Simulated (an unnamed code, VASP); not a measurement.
**Ba2BeN2 in two plane-wave programs**

One calculation is typed for both programs; each brings its own data sets and cutoff. How far apart do they land? The cell is invented: As first built, before any earlier steps moved the atoms (in the runner's words): it takes the Ba2CaN2 structure with some of its atoms replaced by other elements, volume scaled by an estimate. It may not be a known or stable phase. The cell is taken from a series of VASP runs on this material, whose earlier steps may have relaxed, scaled or displaced it; both programs get it as it stands.

Method: plane waves, with VASP 6.6.1 beside it; relaxation of cell and atoms at r2SCAN, in the unnamed code.

## 1. The structure

It takes space group P-3m1 (No. 164, trigonal). The conventional cell has a = 3.705 Å, b = 3.705 Å, c = 9.656 Å, α = 90.00°, β = 90.00°, γ = 120.00°. Nearest to Ba lie 3 N at 2.53 Å. N has 3 Be at 2.35 Å and 3 Ba at 2.53 Å nearest. Nearest to Be lie 6 N at 2.35 Å. As first built, before any earlier steps moved the atoms (in the runner's words): sites of the Ba2CaN2 structure (space group 164) filled with other elements, volume scaled by an estimate. Farther neighbours and most contacts between anions are not listed.

Structure file:

```cif
data_structure
_symmetry_space_group_name_H-M 'P 1'
_symmetry_Int_Tables_number 1
_cell_length_a 3.7047
_cell_length_b 3.7047
_cell_length_c 9.6557
_cell_angle_alpha 90.000
_cell_angle_beta 90.000
_cell_angle_gamma 120.000
_cell_volume 114.77
loop_
_atom_site_label
_atom_site_type_symbol
_atom_site_fract_x
_atom_site_fract_y
_atom_site_fract_z
_atom_site_occupancy
Ba1 Ba 0.66667 0.33333 0.25974 1
Ba2 Ba 0.33333 0.66667 0.74026 1
N3 N 0.66667 0.33333 0.60106 1
N4 N 0.33333 0.66667 0.39894 1
Be5 Be 0.00000 0.00000 0.50000 1
```

## 2. The unnamed code: relaxation of cell and atoms, r2SCAN

The unnamed code runs on its default PAW (the set named soft_2) files.

The relaxed volume is the usual yardstick between codes: its relative difference is about their pressure difference at one cell divided by the bulk modulus.

input.yaml

```yaml
crystal:
  lattice:
    - [3.7047480489, -8.5e-09, 0.0]
    - [-1.8523745435, 3.2084063078, 0.0]
    - [0.0, 0.0, 9.6556954976]
  atoms:
    - { symbol: Ba, position: [0.66666667, 0.33333333, 0.2597388675] }
    - { symbol: Ba, position: [0.33333333, 0.66666667, 0.7402611325] }
    - { symbol: "N", position: [0.66666667, 0.33333333, 0.6010582653] }
    - { symbol: "N", position: [0.33333333, 0.66666667, 0.3989417347] }
    - { symbol: Be, position: [0.0, 0.0, 0.5] }
hamiltonian:
  xc: r2scan
  pseudopotentials: { kind: paw }
kpoints:
  mp_grid: { grid: [6, 6, 2] }
scf:
  occupations: { method: fermi_dirac, width: 0.05 }
relax:
  f_tol: 0.01
  max_steps: 60
  cell: { stress_tol: 0.05 }
output:
  forces: true
  stress: true
```

Run with:

```sh
$ dft run input.yaml --threads 4 --pin off --max-ram 9216MiB --backend cpu --events-out ev --progress --plain --runs-dir out
```

Numbers of over 12 decimals in the logs are rounded to 6 here.

What it wrote:

```text
Warning: the atoms were moved onto the symmetric positions of the space group found under crystal.symmetry.tolerance 1.0e-5 (fractional; no operation is sought that the atoms, as they stand in a round, miss by more than twice it, and no atom is moved by as much as it), and the run uses the moved positions. Before a round's move an operation carried an atom to 3.70e-8 Å from where it should land, the largest such dist [...]
Engine: dft, x86_64-unknown-linux-gnu
Pseudopotentials: kind: paw
Pseudopotential: Ba, paw, valence charge 10, recommended cutoff 500 eV (meta_gga), Ba.paw
Pseudopotential: N, paw, valence charge 5, recommended cutoff 500 eV (meta_gga), N.paw
Pseudopotential: Be, paw, valence charge 2, recommended cutoff 500 eV (meta_gga), Be.paw
Functional definition: r2SCAN
  parameter k0 = 0.174
  parameter k1 = 0.065
  parameter a1 = 4.9479
  exchange = r2scan_x(k0 = k0, k1 = k1, a1 = a1)
  correlation = r2scan_c
Crystal: 5 atoms, lattice volume = 114.771 Å³
Basis set: ecut = 500 eV, 2903 PW (Γ), exchange–correlation on 120×120×288 points (64 copies of the dense FFT grid, shifted against one another)
Bands: 21, of which v1, the nominal top of the filled ones, is band 16 counted from 1 (15 counted from 0)
Symmetry: 12 space group operations
Space group: P-3m1 (ITA 164), of the structure as read, at distance tolerance 4.9e-5 Å
k-points: 14 of 72
Non-local potential: Ba, projectors of the file, l = 0: 3, l = 1: 2, l = 2: 2, l = 3: 2
Non-local potential: N, projectors of the file, l = 0: 2, l = 1: 2, l = 2: 1
Non-local potential: Be, projectors of the file, l = 0: 2, l = 1: 2, l = 2: 1
PAW form: soft (Blöchl's): semilocal exchange-correlation on the pseudo side does not see the compensation charge
PAW frozen core: Ba, regenerated for the run's functional (the file was generated under x = pbe(κ = 0.804, μ = 0.219515), c = pbe(β = 0.066725))
PAW frozen core: N, regenerated for the run's functional (the file was generated under x = pbe(κ = 0.804, μ = 0.219515), c = pbe(β = 0.066725))
PAW frozen core: Be, regenerated for the run's functional (the file was generated under x = pbe(κ = 0.804, μ = 0.219515), c = pbe(β = 0.066725))
PAW one-centre angular grid: Ba, 302 points (default); XC on 160 Gauss nodes
PAW one-centre angular grid: N, 302 points (default); XC on 160 Gauss nodes
PAW one-centre angular grid: Be, 302 points (default); XC on 255 of its mesh's 2635 points in the sphere
Initial density: superposition of atomic densities (neutral atoms: chi_scale 0, normalization atom), corrected by the library's trained network
Initial wavefunctions: pseudopotential atomic-orbital guess
Functional: x = r2scan, c = r2scan; τ floored in thin density (d = 2e-4 eV/Å³)
SCF iter   1: F=—  HF=-12790.829097 eV  |F-HF|=—  |Δ(HF+E_count)|=         —  Δρ=1.24e-2  dr2=1.10e0  dr2_τ=1.41e-1  ethr=1.77e-3  ⟨swp⟩=7.1  Hψ=1840  notcnv=0
preconditioner: auto → Kerker (q_TF=auto, 2.205 Å⁻¹)  [metal: Δε(μ)=0.009 eV  Ē_g=10.917 eV  σ=0.050 eV  W_gap=0.04  n_scr=24 (ndim 8)  ℏωp=18.3 eV  f_vac=0.000  D(μ)=3.01/eV (n_scr^D=24)]
SCF iter   2: F=—  HF=-12791.040308 eV  |F-HF|=—  |Δ(HF+E_count)|=   2.11e-1  Δρ=7.79e-3  dr2=5.97e-2  dr2_τ=1.84e-2  ethr=1.77e-3  ⟨swp⟩=3.1  Hψ=603  notcnv=0  defer=6
preconditioner: auto → Resta (q_TF=auto, 2.205 Å⁻¹)  ε∞=3.9  [insulator: Δε(μ)=0.139 eV  Ē_g=10.774 eV  σ=0.050 eV  W_gap=0.58  n_scr=24 (ndim 8)  ℏωp=18.3 eV  f_vac=0.000  D(μ)=3.50/eV (n_scr^D=24)  ε∞_Penn≈3.9]
SCF iter   3: F=—  HF=-12791.042674 eV  |F-HF|=—  |Δ(HF+E_count)|=   2.37e-3  Δρ=2.21e-3  dr2=1.48e-2  dr2_τ=1.41e-3  ethr=1.87e-4  ⟨swp⟩=3.8  Hψ=553  notcnv=0  defer=6
SCF iter   4: F=—  HF=-12791.042449 eV  |F-HF|=—  |Δ(HF+E_count)|=   2.25e-4  Δρ=8.19e-4  dr2=3.24e-3  dr2_τ=2.81e-5  ethr=4.64e-5  ⟨swp⟩=1.8  Hψ=326  notcnv=0  defer=6
SCF iter   5: F=—  HF=-12791.042500 eV  |F-HF|=—  |Δ(HF+E_count)|=   5.10e-5  Δρ=2.74e-4  dr2=2.12e-4  dr2_τ=2.77e-6  ethr=1.01e-5  ⟨swp⟩=1.7  Hψ=341  notcnv=0  defer=6
SCF iter   6: F=—  HF=-12791.042574 eV  |F-HF|=—  |Δ(HF+E_count)|=   7.42e-5  Δρ=5.88e-5  dr2=1.54e-5  dr2_τ=1.47e-7  ethr=6.62e-7  ⟨swp⟩=2.1  Hψ=439  notcnv=0  defer=6
SCF iter   7: F=—  HF=-12791.042582 eV  |F-HF|=—  |Δ(HF+E_count)|=   8.24e-6  Δρ=2.33e-5  dr2=3.17e-6  dr2_τ=2.87e-8  ethr=4.80e-8  ⟨swp⟩=2.0  Hψ=455  notcnv=0  defer=6
SCF iter   8: F=—  HF=-12791.042583 eV  |F-HF|=—  |Δ(HF+E_count)|=   7.09e-7  Δρ=6.60e-6  dr2=3.91e-7  dr2_τ=2.03e-9  ethr=9.90e-9  ⟨swp⟩=2.3  Hψ=432  notcnv=0  defer=6
SCF iter   9: F=-12791.042583 eV  HF=-12791.042583 eV  |F-HF|=6.90e-8  |Δ(HF+E_count)|=   2.98e-8  Δρ=2.93e-6  dr2=9.11e-8  dr2_τ=4.51e-10  ethr=3.13e-10  ⟨swp⟩=4.3  Hψ=997  notcnv=0
SCF 1 converged in 9 iterations: F = -12791.042583 eV  dr2 = 9.11e-8
  greatest PAW one-centre occupation: 0.951 electrons in one spin orbital (limit 2), on the Ba atom at site 1 (counted from 0), in its partial waves of l = 0
relax step   1: F+E_penalty+E_count = -12791.04258268 eV  Δ(F+E_penalty+E_count) = +0.000e0 eV  max|allowed force component| = 4.434e-1 eV/Å  Δτ_max = 0.0000 Å  P = -2.715 GPa  Ω = 114.771 Å³  (9 SCF iters, dr2 threshold 1.00e-7 eV, accepted)
[... from here on, the SCF cycles and remarks between the steps are left out ...]
relax step   2: F+E_penalty+E_count = -12790.97475012 eV  Δ(F+E_penalty+E_count) = +6.783e-2 eV  max|allowed force component| = 1.299e0 eV/Å  Δτ_max = 0.0971 Å  P = +4.029 GPa  Ω = 107.686 Å³  energy of the carried Pulay correction = +6.606e-4 eV  (9 SCF iters, dr2 threshold 5.00e-7 eV, rejected (line search))
relax step   3: F+E_penalty+E_count = -12791.11846175 eV  Δ(F+E_penalty+E_count) = -7.588e-2 eV  max|allowed force component| = 1.845e-1 eV/Å  Δτ_max = 0.0074 Å  P = -0.705 GPa  Ω = 110.902 Å³  energy of the carried Pulay correction = +3.556e-4 eV  (10 SCF iters, accepted)
relax step   4: F+E_penalty+E_count = -12791.08825920 eV  Δ(F+E_penalty+E_count) = +3.020e-2 eV  max|allowed force component| = 2.795e-1 eV/Å  Δτ_max = 0.0878 Å  P = -0.330 GPa  Ω = 107.723 Å³  energy of the carried Pulay correction = +6.571e-4 eV  (8 SCF iters, dr2 threshold 5.00e-7 eV, rejected (line search))
relax step   5: F+E_penalty+E_count = -12791.13411768 eV  Δ(F+E_penalty+E_count) = -1.566e-2 eV  max|allowed force component| = 2.847e-2 eV/Å  Δτ_max = 0.0095 Å  P = +0.073 GPa  Ω = 109.986 Å³  energy of the carried Pulay correction = +4.416e-4 eV  (13 SCF iters, accepted)
relax step   6: F+E_penalty+E_count = -12791.13633610 eV  Δ(F+E_penalty+E_count) = -2.218e-3 eV  max|allowed force component| = 1.196e-2 eV/Å  Δτ_max = 0.0184 Å  P = +0.036 GPa  Ω = 110.893 Å³  energy of the carried Pulay correction = +3.564e-4 eV  (6 SCF iters, dr2 threshold 5.00e-7 eV, accepted)
relax step   7: F+E_penalty+E_count = -12791.13649991 eV  Δ(F+E_penalty+E_count) = -1.638e-4 eV  max|allowed force component| = 4.885e-4 eV/Å  Δτ_max = 0.0043 Å  P = +0.005 GPa  Ω = 111.166 Å³  energy of the carried Pulay correction = +3.310e-4 eV  (6 SCF iters, dr2 threshold 6.83e-8 eV, accepted)
relax step   8: F+E_penalty+E_count = -12791.13617615 eV  Δ(F+E_penalty+E_count) = +3.238e-4 eV  max|allowed force component| = 6.448e-4 eV/Å  Δτ_max = 0.0000 Å  P = +0.008 GPa  Ω = 111.166 Å³  stress off target by 1.86e-2 GPa  SCF on the basis re-selected at this cell (its energy is not comparable with the rows above)  (6 SCF iters)
basis re-selected at this cell: Δ(F+E_penalty+E_count) = +3.238e-4 eV, ΔP = +0.003 GPa vs the last step (what re-selecting the basis moved, of the pressure what is left beyond the Pulay correction that the steps carried, after the strain that the cell walked since its last selection, with what the two solves' SCF thresholds leave and, on support functions, any second-order correction that the steps lacked; it is no measure of the basis error at this ecutwfc). The dense FFT grid was sized anew with the basis: this SCF ran on 27×27×75 points, the steps before it on 30×30×72, so part of this shift can come from that change (see relax.cell in the input reference). [rest of the remark cut]
SCF converged after 6 iterations
Free energy (F): -12791.136176 eV
Harris-Foulkes:  -12791.136176 eV  (|F-HF|=2.00e-11)
Internal energy: -12791.112100 eV  (E = F + TS)
E sigma→0 (E₀):  -12791.124138 eV
Entropy (-TS):   -0.024077 eV (-4.815 meV/atom)
Fermi energy:    7.924067 eV
--- Per-component energies (eV) ---
  E_band       = -86.086930
  E_kinetic    = 615.978180
  E_local      = -1983.902740  (includes V_loc(G=0)·N_el)
  E_nonlocal   = 208.224695
  E_hartree    = 822.309259
  E_xc         = -452.062080
  E_vxc        = -487.374600  (∫ρ·V_xc dr)
  E_paw        = -10820.765274  (= ΣΔE_a)
  E_vpaw       = -109.348524  (= ΣTr[D̂ρ^β])
  E_aug_tail   = 0.000030  (compensation charges beyond the density's cutoff)
  E_vtau       = 25.717406  (kinetic-family band-sum trace: ∫τ·v_τ [+ j·A + Jᵃ·Aᵃ] dr)
  E_ewald      = -1180.963845
  E_core_change = 0.069676  (= ΣΔE_core)
  E_smearing   = -0.024077  (= −TS)
  E_closure    = 0.000000  (closes the sum)
  Σ components = -12791.136176   (vs F -12791.136176, Δ=0.00e0)
--- Forces (eV/Å), atoms counted from 1 ---
  atom   1  Ba     0.00000000     0.00000000    -0.00064479
  atom   2  Ba     0.00000000    -0.00000000     0.00064479
  atom   3  N     -0.00000000     0.00000000    -0.00001932
  atom   4  N      0.00000000    -0.00000000     0.00001932
  atom   5  Be     0.00000000    -0.00000000     0.00000000
  max |Σ_I F_I| component: 3.70e-17 eV/Å
--- Stress (GPa, compression-positive) ---
        0.002125       0.000000      -0.000000
        0.000000       0.002125      -0.000000
       -0.000000      -0.000000       0.018591
  P = ⅓ Tr σ = 0.0076 GPa (0.076 kbar)
--- Relaxed structure (7 steps of the walk, 5 accepted, 1 SCFs on fresh bases) ---
  F+E_penalty+E_count = -12791.13617615 eV   max|allowed force component| = 6.448e-4 eV/Å   (the final SCF, on the basis selected at the relaxed cell)
  cell:  # Å, volume = 111.1658 Å³
    - [3.587137, 2.8604508463716635e-7, 0]
    - [-1.793569, 3.106551, 2.876585685244447e-19]
    - [0, 8.657082594620744e-19, 9.975733]
  atoms:
    - { symbol: Ba, position: [0.666667, 0.333333, 0.262963] }
    - { symbol: Ba, position: [0.333333, 0.666667, 0.737037] }
    - { symbol: N, position: [0.666667, 0.333333, 0.601912] }
    - { symbol: N, position: [0.333333, 0.666667, 0.398088] }
    - { symbol: Be, position: [0, 0, 0.500000] }
```

Wall time 14 s (4 threads of Intel Xeon Platinum 8488C (Sapphire Rapids), shared host); peak memory 0.79 GiB; 41 s of CPU time.

(Part 1 of 2 ends here.)

[Lines on the potential files, build, host, timing and source positions are cut from VASP's logs without a mark.]

[Logs are printed without paths, hosts, clocks, repeated set-up lines and the standing remarks that a program may print on its own settings, such as how far it seeks lower states.]

[Hosts, paths, dates, database ids (printed as entryN), source tags and the programs' standing remarks are cut or masked in the printed files.]
